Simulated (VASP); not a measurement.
Level of theory: PBE GGA, VASP's PBE PAW potentials (set 64) (plane waves; VASP).

VASP ran on this input.

INCAR:
```
# general
SYSTEM =TlBr
PREC   =Accurate
ENCUT  =520   # plane-wave cut-off (eV)
LREAL  =.FALSE.   # projection in real space or not
LASPH  =.TRUE.   # aspherical one-centre terms
ICHARG =11

# electronic loop
EDIFF  =1E-6   # SCF stop (eV)
NELM   =100
ALGO   =Normal
LMAXMIX=4   # l cut-off of mixed one-centre charges

# smearing
ISMEAR =0
SIGMA  =0.05

# functional
GGA    =PE   # PBE

# output
LWAVE  =.FALSE.
LCHARG =.FALSE.
```

**KPOINTS**
```
k-points along high-symmetry lines
15
Line-mode
Reciprocal
  0.000000   0.000000   0.000000 ! GAMMA
  0.000000   0.500000   0.000000 ! X

  0.000000   0.500000   0.000000 ! X
  0.500000   0.500000   0.000000 ! M

  0.500000   0.500000   0.000000 ! M
  0.000000   0.000000   0.000000 ! GAMMA

  0.000000   0.000000   0.000000 ! GAMMA
  0.500000   0.500000   0.500000 ! R

  0.500000   0.500000   0.500000 ! R
  0.000000   0.500000   0.000000 ! X

  0.500000   0.500000   0.500000 ! R
  0.500000   0.500000   0.000000 ! M
```

File POSCAR:
```
TlBr
1
    4.0476627134     0.0000000000     0.0000000000
    0.0000000000     4.0476627134     0.0000000000
    0.0000000000     0.0000000000     4.0476627134
Tl Br
1 1
Direct
  0.0000000000   0.0000000000   0.0000000000
  0.5000000000   0.5000000000   0.5000000000
```

POTCAR, in this order: Tl_d Br (PBE.64 set). Program: vasp_std. Read from the step before: CHGCAR.

The run wrote:

OUTCAR:
```
 ion  position               nearest neighbor table
   1  0.000  0.000  0.000-
   2  0.500  0.500  0.500-
  LATTYP: Found a simple cubic cell.
 ALAT       =     4.0476627134
 Subroutine PRICEL returns:
 Original cell was already a primitive cell.
 Subroutine GETGRP returns: Found 48 space group operations
The static configuration has the point symmetry O_h .
The dynamic configuration has the point symmetry O_h .
 Subroutine INISYM returns: Found 48 space group operations
   k-points           NKPTS =     90   k-points in BZ     NKDIM =     90   number of bands    NBANDS=     14
   number of dos      NEDOS =    301   number of ions     NIONS =      2
   total plane-waves  NPLWV =  27000
   dimension x,y,z NGX =    30 NGY =   30 NGZ =   30
   dimension x,y,z NGXF=    60 NGYF=   60 NGZF=   60
   ions per type =               1   1
   PREC   = accura    normal or accurate (medium, high low for compatibility)
   ISTART =      0    job   : 0-new  1-cont  2-samecut
   ICHARG =     11    charge: 1-file 2-atom 10-const
   ISPIN  =      1    spin polarized calculation?
   LNONCOLLINEAR =      F non collinear calculations
   LSORBIT =      F    spin-orbit coupling
   INIWAV =      1    electr: 0-lowe 1-rand  2-diag
   ENCUT  =  520.0 eV  38.22 Ry    6.18 a.u.   7.53  7.53  7.53*2*pi/ulx,y,z
   NELM   =    100;   NELMIN=  2; NELMDL= -5     # of ELM steps
   EDIFF  = 0.1E-05   stopping-criterion for ELM
   LREAL  =      F    real-space projection
   NLSPLINE    = F    spline interpolate recip. space projectors
   LMAXMIX     =    4 max onsite mixed and CHGCAR
   VOSKOWN=      0    Vosko Wilk Nusair interpolation
   EDIFFG = 0.1E-04   stopping-criterion for IOM
   NSW    =      0    number of steps for IOM
   NBLOCK =      1;   KBLOCK =      1    inner block; outer block
   IBRION =     -1    ionic relax: 0-MD 1-quasi-New 2-CG
   NFREE  =      0    steps in history (QN), initial steepest desc. (CG)
   ISIF   =      2    stress and relaxation
   ISYM   =      2    0-nonsym 1-usesym 2-fastsym
   TEIN   =    0.0    initial temperature
   TEBEG  =    0.0;   TEEND  =   0.0 temperature during run
...
```

File OSZICAR:
```
       N       E                     dE             d eps       ncg     rms          rms(c)
DAV:   1     0.943682992587E+02    0.94368E+02   -0.98673E+03  2632   0.123E+03
DAV:   2    -0.161368415722E+01   -0.95982E+02   -0.93068E+02  3144   0.243E+02
DAV:   3    -0.534979675565E+01   -0.37361E+01   -0.37301E+01  2736   0.422E+01
DAV:   4    -0.537273393900E+01   -0.22937E-01   -0.22936E-01  3024   0.394E+00
DAV:   5    -0.537294196010E+01   -0.20802E-03   -0.20801E-03  2886   0.379E-01
DAV:   6    -0.537294590789E+01   -0.39478E-05   -0.39478E-05  3042   0.503E-02
DAV:   7    -0.537294600623E+01   -0.98337E-07   -0.98377E-07  2488   0.772E-03
   1 F= -.53729460E+01 E0= -.53729460E+01  d E =-.132182E-11
```

**OUTCAR**
```
 val. band max:        1.8522689530   @ k =   0.0000   0.5000   0.0000

 cond. band min:       3.8425930628   @ k =   0.0000   0.5000   0.0000



 k-point     1 :       0.0000    0.0000    0.0000
  band No.  band energies     occupation
      1     -11.5904      2.00000
      2      -8.1582      2.00000
      3      -8.1582      2.00000
      4      -8.0060      2.00000
      5      -8.0060      2.00000
      6      -8.0060      2.00000
      7      -2.6769      2.00000
      8       0.7667      2.00000
      9       0.7667      2.00000
     10       0.7667      2.00000
     11       8.9119      0.00000
     12       8.9119      0.00000
     13       8.9119      0.00000
     14       9.0045      0.00000

 k-point     2 :       0.0000    0.0357    0.0000
  band No.  band energies     occupation
      1     -11.5881      2.00000
      2      -8.1581      2.00000
      3      -8.1568      2.00000
      4      -8.0067      2.00000
      5      -8.0067      2.00000
      6      -8.0060      2.00000
      7      -2.6858      2.00000
      8       0.7714      2.00000
      9       0.7718      2.00000
     10       0.7718      2.00000
     11       8.6142      0.00000
     12       8.8958      0.00000
     13       8.8958      0.00000
     14       9.0127      0.00000

 k-point     3 :       0.0000    0.0714    0.0000
  band No.  band energies     occupation
      1     -11.5811      2.00000
      2      -8.1578      2.00000
      3      -8.1525      2.00000
      4      -8.0085      2.00000
      5      -8.0085      2.00000
      6      -8.0058      2.00000
      7      -2.7120      2.00000
      8       0.7859      2.00000
      9       0.7868      2.00000
     10       0.7868      2.00000
     11       8.2222      0.00000
     12       8.8482      0.00000
     13       8.8482      0.00000
     14       9.0369      0.00000

 k-point     4 :       0.0000    0.1071    0.0000
  band No.  band energies     occupation
      1     -11.5697      2.00000
...
```

The density is held fixed in this step, so its total energy and stress have no physical meaning. Unless said otherwise, spin-orbit coupling is left out, though it shifts the bands of the heavy elements here.

The compound is TlBr in the CsCl type structure. It was relaxed first.
